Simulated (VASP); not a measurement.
Method: PBE GGA, VASP's PBE PAW potentials (set 64) (plane waves; VASP).

A VASP calculation is set up with these files.

INCAR:
```
SYSTEM  =  AlGa31As32
PREC  =  Normal; ENCUT  =  400; LREAL  =  Auto
LASPH  =  .TRUE.; ISYM  =  0; NELECT  =  254.0
EDIFF  =  1E-5; NELM  =  100; NELMIN  =  4
ALGO  =  Fast; LMAXMIX  =  4
ISMEAR  =  0; SIGMA  =  0.05
GGA  =  PE
IBRION  =  2; NSW  =  60; ISIF  =  2
EDIFFG  =  -0.03
LWAVE  =  .TRUE.; LCHARG  =  .FALSE.
```

**POSCAR**
```
AlGa31As32
1.0
 11.5222104216   0.0000000000   0.0000000000
  0.0000000000  11.5222104216   0.0000000000
  0.0000000000   0.0000000000  11.5222104216
Ga As Al
31 32 1
Direct
  0.5000000000   0.0000000000   0.0000000000
  0.7500000000   0.2500000000   0.0000000000
  0.7500000000   0.0000000000   0.2500000000
  0.0000000000   0.0000000000   0.0000000000
  0.2500000000   0.2500000000   0.0000000000
  0.5000000000   0.5000000000   0.0000000000
  0.7500000000   0.7500000000   0.0000000000
  0.2500000000   0.0000000000   0.2500000000
  0.5000000000   0.2500000000   0.2500000000
  0.7500000000   0.5000000000   0.2500000000
  0.5000000000   0.0000000000   0.5000000000
  0.7500000000   0.2500000000   0.5000000000
  0.7500000000   0.0000000000   0.7500000000
  0.0000000000   0.5000000000   0.0000000000
  0.2500000000   0.7500000000   0.0000000000
  0.0000000000   0.2500000000   0.2500000000
  0.2500000000   0.5000000000   0.2500000000
  0.5000000000   0.7500000000   0.2500000000
  0.0000000000   0.0000000000   0.5000000000
  0.2500000000   0.2500000000   0.5000000000
  0.7500000000   0.7500000000   0.5000000000
  0.2500000000   0.0000000000   0.7500000000
  0.5000000000   0.2500000000   0.7500000000
  0.7500000000   0.5000000000   0.7500000000
  0.0000000000   0.7500000000   0.2500000000
  0.0000000000   0.5000000000   0.5000000000
  0.2500000000   0.7500000000   0.5000000000
  0.0000000000   0.2500000000   0.7500000000
  0.2500000000   0.5000000000   0.7500000000
  0.5000000000   0.7500000000   0.7500000000
  0.0000000000   0.7500000000   0.7500000000
  0.6250000000   0.1250000000   0.1250000000
  0.8750000000   0.3750000000   0.1250000000
  0.8750000000   0.1250000000   0.3750000000
  0.1250000000   0.1250000000   0.1250000000
  0.3750000000   0.3750000000   0.1250000000
  0.6250000000   0.6250000000   0.1250000000
  0.8750000000   0.8750000000   0.1250000000
  0.3750000000   0.1250000000   0.3750000000
  0.6254130000   0.3791350000   0.3785160000
  0.8750000000   0.6250000000   0.3750000000
  0.6250000000   0.1250000000   0.6250000000
  0.8750000000   0.3750000000   0.6250000000
  0.8750000000   0.1250000000   0.8750000000
  0.1250000000   0.6250000000   0.1250000000
  0.3750000000   0.8750000000   0.1250000000
  0.1250000000   0.3750000000   0.3750000000
  0.3759360000   0.6266890000   0.3753570000
  0.6250000000   0.8750000000   0.3750000000
  0.1250000000   0.1250000000   0.6250000000
  0.3760740000   0.3791450000   0.6264650000
  0.6228940000   0.6213760000   0.6265390000
  0.8750000000   0.8750000000   0.6250000000
  0.3750000000   0.1250000000   0.8750000000
  0.6250000000   0.3750000000   0.8750000000
  0.8750000000   0.6250000000   0.8750000000
  0.1250000000   0.8750000000   0.3750000000
  0.1250000000   0.6250000000   0.6250000000
  0.3750000000   0.8750000000   0.6250000000
  0.1250000000   0.3750000000   0.8750000000
  0.3750000000   0.6250000000   0.8750000000
  0.6250000000   0.8750000000   0.8750000000
  0.1250000000   0.8750000000   0.8750000000
  0.4995300000   0.4975620000   0.5034130000
```

### KPOINTS
```
Regular mesh
0
Gamma
1 1 1
0 0 0
```

POTCAR, in this order: Ga As Al (PBE.64 set). Program: vasp_gam.

The resulting files:

OSZICAR:
```
       N       E                     dE             d eps       ncg     rms          rms(c)
DAV:   1     0.150248218359E+04    0.15025E+04   -0.91624E+04   320   0.112E+03
DAV:   2    -0.761702594954E+02   -0.15787E+04   -0.14979E+04   400   0.200E+02
DAV:   3    -0.263510876872E+03   -0.18734E+03   -0.18319E+03   376   0.713E+01
DAV:   4    -0.269667316408E+03   -0.61564E+01   -0.60713E+01   368   0.135E+01
DAV:   5    -0.269836272927E+03   -0.16896E+00   -0.16848E+00   408   0.213E+00    0.203E+01
RMM:   6    -0.265742256488E+03    0.40940E+01   -0.62872E+00   320   0.350E+00    0.119E+01
RMM:   7    -0.265065437159E+03    0.67682E+00   -0.97484E+00   320   0.422E+00    0.263E+00
RMM:   8    -0.264992997655E+03    0.72440E-01   -0.16744E+00   320   0.224E+00    0.908E-01
RMM:   9    -0.264953483323E+03    0.39514E-01   -0.11894E-01   323   0.656E-01    0.322E-01
RMM:  10    -0.264961112221E+03   -0.76289E-02   -0.76325E-02   323   0.390E-01    0.287E-01
RMM:  11    -0.264957958224E+03    0.31540E-02   -0.13334E-02   320   0.212E-01    0.473E-02
RMM:  12    -0.264958077393E+03   -0.11917E-03   -0.26273E-03   321   0.844E-02    0.330E-02
RMM:  13    -0.264958187980E+03   -0.11059E-03   -0.48602E-04   327   0.395E-02    0.427E-02
RMM:  14    -0.264958108854E+03    0.79126E-04   -0.17892E-04   320   0.226E-02    0.843E-03
RMM:  15    -0.264958112405E+03   -0.35509E-05   -0.75743E-05   311   0.124E-02
   1 F= -.26495811E+03 E0= -.26491994E+03  d E =-.264958E+03
       N       E                     dE             d eps       ncg     rms          rms(c)
DAV:   1    -0.264996245339E+03   -0.38136E-01   -0.14287E+00   360   0.210E+00    0.382E-01
RMM:   2    -0.265003946685E+03   -0.77013E-02   -0.89156E-02   320   0.513E-01    0.127E-01
RMM:   3    -0.265004960555E+03   -0.10139E-02   -0.12797E-02   329   0.204E-01    0.761E-02
RMM:   4    -0.265005028357E+03   -0.67802E-04   -0.23790E-03   326   0.864E-02    0.297E-02
RMM:   5    -0.265005087533E+03   -0.59176E-04   -0.59580E-04   357   0.406E-02    0.171E-02
RMM:   6    -0.265005095628E+03   -0.80946E-05   -0.96671E-05   289   0.181E-02
   2 F= -.26500510E+03 E0= -.26496686E+03  d E =-.469832E-01
       N       E                     dE             d eps       ncg     rms          rms(c)
DAV:   1    -0.265008747911E+03   -0.36604E-02   -0.35911E-01   352   0.106E+00    0.194E-01
RMM:   2    -0.265010681730E+03   -0.19338E-02   -0.22514E-02   320   0.263E-01    0.638E-02
RMM:   3    -0.265010934940E+03   -0.25321E-03   -0.31582E-03   323   0.105E-01    0.369E-02
RMM:   4    -0.265010957210E+03   -0.22270E-04   -0.59931E-04   324   0.446E-02    0.162E-02
RMM:   5    -0.265010971223E+03   -0.14013E-04   -0.14343E-04   308   0.212E-02    0.976E-03
RMM:   6    -0.265010973298E+03   -0.20744E-05   -0.23531E-05   211   0.952E-03
   3 F= -.26501097E+03 E0= -.26497271E+03  d E =-.528609E-01
       N       E                     dE             d eps       ncg     rms          rms(c)
DAV:   1    -0.265010960543E+03    0.10680E-04   -0.13134E-03   384   0.647E-02    0.117E-02
RMM:   2    -0.265010967031E+03   -0.64871E-05   -0.76873E-05   275   0.155E-02    0.415E-03
RMM:   3    -0.265010967556E+03   -0.52579E-06   -0.89176E-06   180   0.575E-03    0.251E-03
RMM:   4    -0.265010967458E+03    0.98507E-07   -0.10526E-06   110   0.224E-03
   4 F= -.26501097E+03 E0= -.26497270E+03  d E =-.528551E-01
       N       E                     dE             d eps       ncg     rms          rms(c)
DAV:   1    -0.265012670286E+03   -0.17027E-02   -0.76027E-02   336   0.507E-01    0.971E-02
RMM:   2    -0.265013093427E+03   -0.42314E-03   -0.51166E-03   320   0.127E-01    0.305E-02
RMM:   3    -0.265013157242E+03   -0.63815E-04   -0.74879E-04   324   0.508E-02    0.183E-02
RMM:   4    -0.265013160989E+03   -0.37470E-05   -0.12414E-04   315   0.209E-02    0.807E-03
RMM:   5    -0.265013163319E+03   -0.23304E-05   -0.26798E-05   220   0.968E-03
   5 F= -.26501316E+03 E0= -.26497479E+03  d E =-.219586E-02
       N       E                     dE             d eps       ncg     rms          rms(c)
DAV:   1    -0.265013342883E+03   -0.18189E-03   -0.24086E-02   360   0.285E-01    0.551E-02
RMM:   2    -0.265013481217E+03   -0.13833E-03   -0.16610E-03   320   0.723E-02    0.173E-02
RMM:   3    -0.265013503277E+03   -0.22060E-04   -0.25191E-04   323   0.293E-02    0.105E-02
RMM:   4    -0.265013504846E+03   -0.15698E-05   -0.41856E-05   238   0.121E-02
   6 F= -.26501350E+03 E0= -.26497508E+03  d E =-.253739E-02
       N       E                     dE             d eps       ncg     rms          rms(c)
DAV:   1    -0.265014098136E+03   -0.59486E-03   -0.12220E-02   336   0.208E-01    0.475E-02
RMM:   2    -0.265014143426E+03   -0.45290E-04   -0.73338E-04   320   0.511E-02    0.182E-02
RMM:   3    -0.265014152340E+03   -0.89147E-05   -0.12473E-04   318   0.212E-02    0.890E-03
RMM:   4    -0.265014153039E+03   -0.69857E-06   -0.16111E-05   200   0.838E-03
   7 F= -.26501415E+03 E0= -.26497566E+03  d E =-.648193E-03
       N       E                     dE             d eps       ncg     rms          rms(c)
DAV:   1    -0.265014451159E+03   -0.29882E-03   -0.37398E-02   336   0.358E-01    0.813E-02
RMM:   2    -0.265014585734E+03   -0.13458E-03   -0.21798E-03   320   0.878E-02    0.310E-02
RMM:   3    -0.265014612753E+03   -0.27019E-04   -0.37173E-04   336   0.366E-02    0.154E-02
RMM:   4    -0.265014614774E+03   -0.20206E-05   -0.49032E-05   247   0.145E-02
   8 F= -.26501461E+03 E0= -.26497609E+03  d E =-.110993E-02
```

### OUTCAR
```
------------------------ aborting loop because EDIFF is reached ----------------------------------------
  FORCE on cell =-STRESS in cart. coord.  units (eV):
  Direction    XX          YY          ZZ          XY          YZ          ZX
  --------------------------------------------------------------------------------------
  Total      -14.1982842    -14.1913884    -14.2014335      0.2141693     -0.0316955     -0.1725688
  in kB      -14.8709612    -14.8637387    -14.8742597      0.2243161     -0.0331971     -0.1807446
  external PRESSURE =     -14.8696532 kB  Pullay stress =       0.0000000 kB
  volume of cell :     1529.70
      direct lattice vectors                 reciprocal lattice vectors
    11.522210422  0.000000000  0.000000000     0.086788903  0.000000000  0.000000000
     0.000000000 11.522210422  0.000000000     0.000000000  0.086788903  0.000000000
     0.000000000  0.000000000 11.522210422     0.000000000  0.000000000  0.086788903
  FREE ENERGIE OF THE ION-ELECTRON SYSTEM (eV)
  ---------------------------------------------------
  free  energy   TOTEN  =      -265.0146147736 eV

  energy  without entropy=     -264.9375669393  energy(sigma->0) =     -264.97609086

 reached required accuracy - stopping structural energy minimisation
```
(Selected blocks of OUTCAR.)

CONTCAR:
```
AlGa31As32
   1.00000000000000
    11.5222104216000005    0.0000000000000000    0.0000000000000000
     0.0000000000000000   11.5222104216000005    0.0000000000000000
     0.0000000000000000    0.0000000000000000   11.5222104216000005
  Ga              As              Al
    31    32     1
Direct
     0.5000327677683880    0.0001053717881501    0.0002037753481647
     0.7499828792824578    0.2497957280761634    0.0003367161311092
     0.7499428553450309    0.9999780405660775    0.2500853405225238
     0.9999728542567455    0.9999348569314751    0.0000129676509937
     0.2501963877873457    0.2500462710629585    0.0002014720071519
     0.4999008136991310    0.4998402010361596    0.0002079076201612
     0.7499657769251826    0.7499810994972986    0.9999784235758520
     0.2501786987909035    0.0001782659806358    0.2501845440977256
     0.5006115948688646    0.2505864129968137    0.2506706423556139
     0.7499729906056564    0.5000067987174162    0.2503205876016418
     0.4999215237352123    0.0000264429982535    0.4999244880274030
     0.7498696391771698    0.2502048624117066    0.4998890052453553
     0.7499724296928753    0.9999203994671733    0.7499229618828804
     0.9999237620990841    0.4999932886353005    0.0002977214493512
     0.2498684935966067    0.7500719793125559    0.0003115552107768
     0.0000540284755967    0.2500952191003391    0.2501265306225730
     0.2504293052722451    0.5005242878996971    0.2504176365109421
     0.4998866239049077    0.7499736257902407    0.2502077874650302
     0.9998706692493493    0.9999446532944449    0.5000873986788423
     0.2502971303603670    0.2503410703039998    0.5005963868303680
     0.7494807836719033    0.7494326898650974    0.5006980379818051
     0.2499861201723942    0.0000231395159493    0.7499726291254124
     0.4998178387784322    0.2500027660241703    0.7501168106069186
     0.7502209786977565    0.4998372473439975    0.7504059112093521
     0.0000300159984151    0.7499935230349798    0.2500677047070673
     0.0000375927450852    0.4998996497979134    0.4998917371218686
     0.2501660885806744    0.7499846105123511    0.4997452577519535
     0.0001576608179518    0.2498538324172517    0.7499752663795962
     0.2494211741202749    0.5003667715669614    0.7506555158499172
     0.5001665353655078    0.7499997007365296    0.7501693825791915
     0.9998316156681113    0.7501209701468661    0.7499308729930243
     0.6248019665158423    0.1252077841892405    0.1253164771025154
     0.8749531185254339    0.3751031780349828    0.1251206869245800
     0.8749733002111760    0.1251137765016670    0.3750996852951121
     0.1250085495981219    0.1250437957460382    0.1249970121527082
     0.3751435800742511    0.3750194407172893    0.1253778040947616
     0.6250029328676907    0.6250369511215975    0.1250302174255324
     0.8749780545826961    0.8750405071062264    0.1249772284658275
     0.3751111673424012    0.1254433067967614    0.3750502997735557
     0.6246711091603475    0.3759005214841854    0.3758197146808125
     0.8748860347448926    0.6251848841345711    0.3752179054350156
     0.6249934238859708    0.1251191922308316    0.6250230338766498
     0.8750992088859298    0.3749479883886840    0.6250388306630319
     0.8750172668861229    0.1250068272177533    0.8749790512640697
     0.1250405213757763    0.6248790105898335    0.1251226279677596
     0.3750838437372072    0.8751306187989558    0.1250701620224597
     0.1252788175587705    0.3750622583336794    0.3750341066144053
     0.3754654917495882    0.6248993061600920    0.3754798583839853
     0.6251299118859965    0.8748667278990282    0.3751715199669892
     0.1250799785863935    0.1250600518778167    0.6249014988077994
     0.3750688129892532    0.3756835919278869    0.6252902516114768
     0.6246154759425593    0.6244300200245492    0.6251935046517269
     0.8748009773271889    0.8749367910314015    0.6248390166637737
     0.3750407274209173    0.1250281305957322    0.8750227413129454
     0.6249801693677652    0.3748848109823060    0.8751552519136749
     0.8751418140312821    0.6249668283655024    0.8751140629695878
     0.1250243195160854    0.8751506774291152    0.3750871079793027
     0.1249040413660995    0.6252066244735224    0.6249120196446825
     0.3749973425939311    0.8749946475009669    0.6250501712701536
     0.1248320164630819    0.3749723578289787    0.8752467282276918
     0.3750122833282645    0.6251706111855952    0.8752386377261303
     0.6249265007264141    0.8751559204909520    0.8750723806415607
     0.1249866978074739    0.8750540087375148    0.8749668791694653
     0.4996299134354585    0.5001420752678128    0.5006605501596950
```

### OUTCAR
```
 val. band max:        2.3633745721   @ k =   0.0000   0.0000   0.0000

 cond. band min:       2.5577624855   @ k =   0.0000   0.0000   0.0000


 Fermi energy:         2.3767145120

 k-point     1 :       0.0000    0.0000    0.0000
  band No.  band energies     occupation
      1      -9.9253      2.00000
      2      -9.1309      2.00000
      3      -9.1303      2.00000
      4      -9.1295      2.00000
      5      -9.1291      2.00000
      6      -9.1285      2.00000
      7      -9.0944      2.00000
      8      -8.5291      2.00000
      9      -8.5283      2.00000
     10      -8.5274      2.00000
     11      -8.5270      2.00000
     12      -8.5267      2.00000
     13      -8.5266      2.00000
     14      -8.5263      2.00000
     15      -8.5259      2.00000
     16      -8.5256      2.00000
     17      -8.5252      2.00000
     18      -8.5241      2.00000
     19      -8.4859      2.00000
     20      -8.4412      2.00000
     21      -8.4403      2.00000
     22      -8.4395      2.00000
     23      -8.4028      2.00000
     24      -7.7901      2.00000
     25      -7.7894      2.00000
     26      -7.7891      2.00000
     27      -7.7568      2.00000
     28      -7.7558      2.00000
     29      -7.7546      2.00000
     30      -7.7542      2.00000
     31      -7.7538      2.00000
     32      -7.7532      2.00000
     33      -4.1689      2.00000
     34      -4.1684      2.00000
     35      -4.1379      2.00000
     36      -3.9965      2.00000
     37      -3.9958      2.00000
     38      -3.9951      2.00000
     39      -3.9949      2.00000
     40      -3.9939      2.00000
     41      -3.9557      2.00000
     42      -3.9414      2.00000
     43      -3.9395      2.00000
     44      -3.9377      2.00000
     45      -3.7703      2.00000
     46      -3.1045      2.00000
     47      -3.1026      2.00000
     48      -3.1013      2.00000
     49      -3.0952      2.00000
     50      -3.0943      2.00000
     51      -3.0939      2.00000
...
```

The cell is charged, with a uniform compensating background. The supercell is sampled at Γ alone, which is coarse: total energies, pressure and levels can be off, energies of defects by several tenths of an eV.

The cell is a supercell with a defect, built from GaAs (zinc blende): Al_Ga, charge +2. Al has as many valence electrons as the Ga it replaces, and the two missing electrons come from the top of the valence band: its three highest levels are each only partly filled (1.38, 1.33 and 1.29 electrons). So this is a cell with two band holes, not a +2 state of a deep defect level. The run is not spin-polarised, so no state with unpaired spins was tried.
